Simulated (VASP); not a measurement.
# SnPbSe2 (R-3m) in VASP: single point with r2SCAN+rVV10

Aim: the single point of SnPbSe2 with r2SCAN+rVV10.

Everything below comes from runs of VASP 6.6.1. Logs are shortened: lines on timing, memory, paths and dates and some standing lists are left out, and cuts for length are marked.

**1. The cell of the first run**

Symmetry: R-3m, No. 166, trigonal system. The conventional cell has a = 4.314 Å, b = 4.314 Å, c = 21.134 Å, α = 90.00°, β = 90.00°, γ = 120.00°. Sn (site symmetry -3m) has 6 Se at 3.05 Å within 4.0 Å. Pb (site symmetry -3m) has 6 Se at 3.05 Å within 4.0 Å. Within 4.0 Å of Se (site symmetry 3m) lie 3 Sn at 3.05 Å and 3 Pb at 3.05 Å.

**2. Single point, r2SCAN+rVV10**

Input file POSCAR:

```
SnPbSe2
1.0
    0.0000000000     -3.0504117700     -3.0504117700
   -3.0504117700      0.0000000000     -3.0504117700
    3.0504117700      3.0504117700     -6.1008235400
Sn Pb Se
1 1 2
Direct
    0.5000000000      0.5000000000      0.5000000000
    0.0000000000      0.0000000000      0.0000000000
    0.7500000000      0.7500000000      0.7500000000
    0.2500000000      0.2500000000      0.2500000000
```

Input file INCAR.step1:

```
PREC = Accurate ; ENCUT = 550
ISMEAR = 0 ; SIGMA = 0.1
LREAL = F ; LASPH = T
NELM = 120 ; NBANDS = 28
GGA = PE ; ALGO = Normal
EDIFF = 1E-5 ; LWAVE = T
LCHARG = F ; GGA_COMPAT = F
```

Input file INCAR.step2:

```
PREC = Accurate ; ENCUT = 550
EDIFF = 1E-6 ; ISMEAR = 0
SIGMA = 0.1 ; LREAL = F
LASPH = T ; NELM = 120
ALGO = Normal ; ISIF = 2
LWAVE = F ; LCHARG = T
METAGGA = R2SCAN ; LMIXTAU = T
LUSE_VDW = T ; IVDW_NL = 2
BPARAM = 11.95 ; CPARAM = 0.0093
LELF = T ; LVHAR = T
NBANDS = 28 ; ISTART = 1
GGA_COMPAT = F
```

Input file KPOINTS:

```
regular mesh
0
Gamma
  6 6 6
```

Potentials or basis: VASP PAW PBE potentials, release 64 (Sn_d, Pb_d, Se).

Launch:

```
cat potpaw_PBE.64/Sn_d/POTCAR potpaw_PBE.64/Pb_d/POTCAR potpaw_PBE.64/Se/POTCAR > POTCAR
cp INCAR.step1 INCAR
mpirun -np 1 vasp_std > vasp.out
cp INCAR.step2 INCAR
mpirun -np 1 vasp_std > vasp.out
```

OUTCAR:

```text
PREC = Accurate
   ENCUT = 550
   EDIFF = 1E-6
   ISMEAR = 0
   LREAL = F
   LASPH = T
   NELM = 120
   ISIF = 2
   METAGGA = R2SCAN
   IVDW_NL = 2
   BPARAM = 11.95
   ISTART = 1

 ion  position               nearest neighbor table
   1  0.500  0.500  0.500-   4 3.05   4 3.05   3 3.05   4 3.05   3 3.05   3 3.05
   2  0.000  0.000  0.000-   3 3.05   3 3.05   3 3.05   4 3.05   4 3.05   4 3.05
   3  0.750  0.750  0.750-   1 3.05   1 3.05   1 3.05   2 3.05   2 3.05   2 3.05
   4  0.250  0.250  0.250-   2 3.05   2 3.05   1 3.05   2 3.05   1 3.05   1 3.05

  LATTYP: Found a trigonal (rhomboedric) cell.
 ALAT       =     7.4719523419
 COS(alpha) =     0.8333333333

  Lattice vectors:

 A1 = (   3.0504117700,   6.1008235400,  -3.0504117700)
 A2 = (   6.1008235400,   3.0504117700,  -3.0504117700)
 A3 = (   3.0504117700,   3.0504117700,  -6.1008235400)

Analysis of symmetry for initial positions (statically):
=====================================================================
 Subroutine PRICEL returns:
 Original cell was already a primitive cell.

 Routine SETGRP: Setting up the symmetry group for a
 trigonal (rhombohedral) supercell.

 Subroutine GETGRP returns: Found 12 space group operations
 (whereof 12 operations were pure point group operations)
 out of a pool of 12 trial point group operations.

The static configuration has the point symmetry D_3d.

Analysis of symmetry for dynamics (positions and initial velocities):
=====================================================================
 Subroutine PRICEL returns:
 Original cell was already a primitive cell.

 Routine SETGRP: Setting up the symmetry group for a
 trigonal (rhombohedral) supercell.

 Subroutine GETGRP returns: Found 12 space group operations
 (whereof 12 operations were pure point group operations)
 out of a pool of 12 trial point group operations.

The dynamic configuration has the point symmetry D_3d.

 Subroutine INISYM returns: Found 12 space group operations
 (whereof 12 operations are pure point group operations),
 and found     1 'primitive' translations

----------------------------------------------------------------------------------------

                                     Primitive cell

  volume of cell :     113.5365

  direct lattice vectors                    reciprocal lattice vectors
     0.000000000 -3.050411770 -3.050411770     0.081956148 -0.245868445 -0.081956148
    -3.050411770  0.000000000 -3.050411770    -0.245868445  0.081956148 -0.081956148
     3.050411770  3.050411770 -6.100823540     0.081956148  0.081956148 -0.081956148

  length of vectors
     4.313933696  4.313933696  7.471952342     0.271817794  0.271817794  0.141952213

  position of ions in fractional coordinates (direct lattice)
     0.500000000  0.500000000  0.500000000
     0.000000000  0.000000000  0.000000000
     0.750000000  0.750000000  0.750000000
     0.250000000  0.250000000  0.250000000

  ion indices of the primitive-cell ions
   primitive index   ion index
                 1           1
                 2           2
                 3           3
                 4           4

----------------------------------------------------------------------------------------

 KPOINTS: regular mesh

Automatic generation of k-mesh.
 Grid dimensions read from file:
 generate k-points for:    6    6    6

 Generating k-lattice:

  Cartesian coordinates                     Fractional coordinates (reciprocal lattice)
     0.013659358 -0.040978074 -0.013659358     0.166666667  0.000000000 -0.000000000
    -0.040978074  0.013659358 -0.013659358     0.000000000  0.166666667 -0.000000000
     0.013659358  0.013659358 -0.013659358     0.000000000  0.000000000  0.166666667

  Length of vectors
     0.045302966  0.045302966  0.023658702

  Shift w.r.t. Gamma in fractional coordinates (k-lattice)
     0.000000000  0.000000000  0.000000000

 Subroutine IBZKPT returns following result:
 ===========================================

 Found     32 irreducible k-points:

 Following reciprocal coordinates:
            Coordinates               Weight
  0.000000  0.000000  0.000000      1.000000
  0.166667  0.000000  0.000000      6.000000
  0.333333  0.000000  0.000000      6.000000
  0.500000  0.000000  0.000000      3.000000
  0.166667  0.166667  0.000000      6.000000
  0.333333  0.166667  0.000000     12.000000
[... 16 lines left out ...]
 -0.166667  0.500000  0.166667     12.000000
 -0.333333 -0.333333  0.166667      6.000000
 [... further k-points ...]
   k-points           NKPTS =     32   k-points in BZ     NKDIM =     32   number of bands    NBANDS=     28
   number of dos      NEDOS =    301   number of ions     NIONS =      4
   total plane-waves  NPLWV =  77760
   dimension x,y,z NGX =    36 NGY =   36 NGZ =   60
   dimension x,y,z NGXF=    72 NGYF=   72 NGZF=  120
   ions per type =               1   1   2
   NGX,Y,Z   is equivalent  to a cutoff of  13.87, 13.87, 13.35 a.u.
   NGXF,Y,Z  is equivalent  to a cutoff of  27.75, 27.75, 26.70 a.u.
 SYSTEM =  unknown system
   PREC   = accura    normal or accurate (medium, high low for compatibility)
   ISTART =      1    job   : 0-new  1-cont  2-samecut
   ICHARG =      0    charge: 1-file 2-atom 10-const
   ISPIN  =      1    spin polarized calculation?
   LNONCOLLINEAR =      F non collinear calculations
   LSORBIT =      F    spin-orbit coupling
   LASPH  =      T    aspherical Exc in radial PAW
   ENCUT  =  550.0 eV  40.42 Ry    6.36 a.u.   8.25  8.25 14.29*2*pi/ulx,y,z
   NELM   =    120;   NELMIN=  2; NELMDL=  0     # of ELM steps
   EDIFF  = 0.1E-05   stopping-criterion for ELM
   LREAL  =      F    real-space projection
   EDIFFG = 0.1E-04   stopping-criterion for IOM
   NSW    =      0    number of steps for IOM
   IBRION =     -1    ionic relax: 0-MD 1-quasi-New 2-CG
   NFREE  =      0    steps in history (QN), initial steepest desc. (CG)
   ISIF   =      2    stress and relaxation
   ISYM   =      2    0-nonsym 1-usesym 2-fastsym
   POTIM  = 0.5000    time-step for ionic-motion
   TEBEG  =    0.0;   TEEND  =   0.0 temperature during run
   PSTRESS=    0.0 pullay stress
   NELECT =      40.0000    total number of electrons
   NUPDOWN=      -1.0000    fix difference up-down
   EMIN   =  10.00;   EMAX   =-10.00  energy-range for DOS
   EFERMI =   0.00;   METHOD = LEGACY
   ISMEAR =     0;   SIGMA  =   0.10  broadening in eV -4-tet -1-fermi 0-gaus
   EFERMI_NEDOS =   21; number of points for ismear=-14 and -15
   IALGO  =     38    algorithm
   IMIX   =      4    mixing-type and parameters
     AMIX     =   0.40;   BMIX     =  1.00
     AMIX_MAG =   1.60;   BMIX_MAG =  1.00
  volume/ion in A,a.u.               =      28.38       191.55
  Fermi-wavevector in a.u.,A,eV,Ry     =   1.156245  2.184985 18.189648  1.336901
  Thomas-Fermi vector in A             =   2.292866
   LORBIT       =      0    0 simple, 1 ext, 2 COOP (PROOUT), +10 PAW based schemes
   METAGGA = R2SCAN    functional components
   LHFCALC =     F    Hartree Fock is set to
   AEXX    =    0.0000 exact exchange contribution
   IVDW_NL    =     2    kernel type
   BPARAM     =11.9500
   IVDW    =     0    specifies the selected vdW correction
   LEPSILON=     F    determine dielectric tensor
   LRPA    =     F    only Hartree local field effects (RPA)
 non-spin polarized calculation
 Gauss-broadening in eV      SIGMA  =   0.10
  energy-cutoff  :      550.00
  volume of cell :      113.54
 maximum number of plane-waves:      3363
 NGX is ok and might be reduce to    36
   NGX = 17   NGY = 17   NGZ = 29

 number of electron      39.9999999 magnetization

 Free energy of the ion-electron system (eV)
  ---------------------------------------------------
  ext. energy  EPLUGINS =         0.00000000
  ---------------------------------------------------
  free energy    TOTEN  =      -110.74796880 eV

  energy without entropy =     -110.74620685  energy(sigma->0) =     -110.74708783

 E-fermi :   5.3549     XC(G=0): -10.1054

 val. band max:        5.3149500806   @ k =   0.5000   0.5000   0.0000
 cond. band min:       5.3959528992   @ k =   0.5000   0.5000   0.0000
 fundamental gap:      0.0810028186
 Fermi energy:         5.3549338582

 k-point     1 :       0.0000    0.0000    0.0000
  band No.  band energies     occupation
      1     -17.1946      2.00000
      2     -17.1946      2.00000
      3     -17.1882      2.00000
      4     -17.1847      2.00000
      5     -17.1847      2.00000
      6     -12.5175      2.00000
[... 20 lines left out ...]
     27      11.5962      0.00000
     28      11.6029      0.00000

 k-point     2 :       0.1667    0.0000    0.0000
  band No.  band energies     occupation
      1     -17.1971      2.00000
      2     -17.1923      2.00000
      3     -17.1869      2.00000
      4     -17.1856      2.00000
      5     -17.1843      2.00000
      6     -12.5342      2.00000
[... 20 lines left out ...]
     27      10.9430      0.00000
     28      12.4195      0.00000

 k-point     3 :       0.3333    0.0000    0.0000
  band No.  band energies     occupation
      1     -17.2030      2.00000
      2     -17.1899      2.00000
      3     -17.1890      2.00000
      4     -17.1818      2.00000
      5     -17.1812      2.00000
      6     -12.5716      2.00000
[... 20 lines left out ...]
     27      10.6269      0.00000
     28      11.9979      0.00000

 k-point     4 :       0.5000    0.0000    0.0000
  band No.  band energies     occupation
      1     -17.2062      2.00000
      2     -17.1900      2.00000
      3     -17.1898      2.00000
      4     -17.1796      2.00000
      5     -17.1786      2.00000
      6     -12.5907      2.00000
[... 578 lines left out ...]
     27      10.7091      0.00000
     28      12.1470      0.00000

 k-point    23 :      -0.1667    0.5000    0.1667
  band No.  band energies     occupation
      1     -17.2030      2.00000
      2     -17.1922      2.00000
      3     -17.1879      2.00000
      4     -17.1820      2.00000
      5     -17.1792      2.00000
      6     -12.5750      2.00000
[... 20 lines left out ...]
     27      10.9207      0.00000
     28      12.2436      0.00000

 k-point    24 :      -0.3333   -0.3333    0.1667
  band No.  band energies     occupation
      1     -17.2031      2.00000
      2     -17.1899      2.00000
      3     -17.1890      2.00000
      4     -17.1818      2.00000
      5     -17.1812      2.00000
      6     -12.5716      2.00000
[... 20 lines left out ...]
     27      10.4529      0.00000
     28      12.4467      0.00000

 [... further k-points ...]

------------------------ aborting loop because EDIFF is reached ----------------------------------------

  FORCE on cell =-STRESS in cart. coord.  units (eV):
  Direction    XX          YY          ZZ          XY          YZ          ZX
  --------------------------------------------------------------------------------------
  -------------------------------------------------------------------------------------
  Total       -0.5016027     -0.5016027     -0.5016027     -0.0091359      0.0091359      0.0091359
  in kB       -7.0783986     -7.0783986     -7.0783986     -0.1289222      0.1289222      0.1289222
  external PRESSURE =      -7.0783986 kB  Pullay stress =       0.0000000 kB

 VOLUME and BASIS-vectors are now :
 -----------------------------------------------------------------------------
  energy-cutoff  :      550.00
  volume of cell :      113.54
      direct lattice vectors                 reciprocal lattice vectors
     0.000000000 -3.050411770 -3.050411770     0.081956148 -0.245868445 -0.081956148
    -3.050411770  0.000000000 -3.050411770    -0.245868445  0.081956148 -0.081956148
     3.050411770  3.050411770 -6.100823540     0.081956148  0.081956148 -0.081956148

 POSITION                                       TOTAL-FORCE (eV/Angst)
 -----------------------------------------------------------------------------------
      0.00000      0.00000     -6.10082         0.000000     -0.000000     -0.000000
      0.00000      0.00000      0.00000         0.000000      0.000000     -0.000000
      0.00000      0.00000     -9.15124        -0.189785     -0.189785      0.189785
      0.00000      0.00000     -3.05041         0.189785      0.189785     -0.189785
 -----------------------------------------------------------------------------------
    total drift:                                0.000000     -0.000000     -0.000000

  FREE ENERGIE OF THE ION-ELECTRON SYSTEM (eV)
  ---------------------------------------------------
  free  energy   TOTEN  =      -110.7479688000 eV

  energy  without entropy=     -110.7462068504  energy(sigma->0) =     -110.74708783
```

It took 8.5 min on 1 thread of Intel Xeon (Emerald Rapids), shared host; peak memory 0.64 GiB.

Results:

```yaml
Free_energy: -110.7480 eV
Pressure: -0.7 GPa
Largest_force: 0.329 eV/Å
Band_gap_on_the_k_mesh: 0.08 eV
```

Forces in eV/Å, atoms in the order of the input:
```
Sn   0.000  0.000  0.000
Pb   0.000  0.000  0.000
Se  -0.190 -0.190  0.190
Se   0.190  0.190 -0.190
```

Levels at points of the mesh, in eV from the valence-band top:
```tsv
k point	band 17	band 18	band 19	band 20	band 21	band 22	band 23	band 24
(0.00, 0.00, 0.00)	-2.47	-2.13	-2.13	-0.01	0.08	1.33	1.33	4.45
(0.50, 0.00, 0.00)	-3.21	-3.18	-2.69	-2.31	2.68	2.80	3.25	3.50
(0.50, 0.50, 0.00)	-3.86	-2.13	-2.13	0.00	0.08	1.33	1.33	3.37
(0.00, 0.00, 0.50)	-2.30	-2.30	-1.51	-1.13	1.87	2.24	2.43	2.43
```

Caveat: the PAW data sets were made with another functional, which shifts forces and pressure a little; spin-orbit coupling is left out, which moves the levels of the heavy elements.
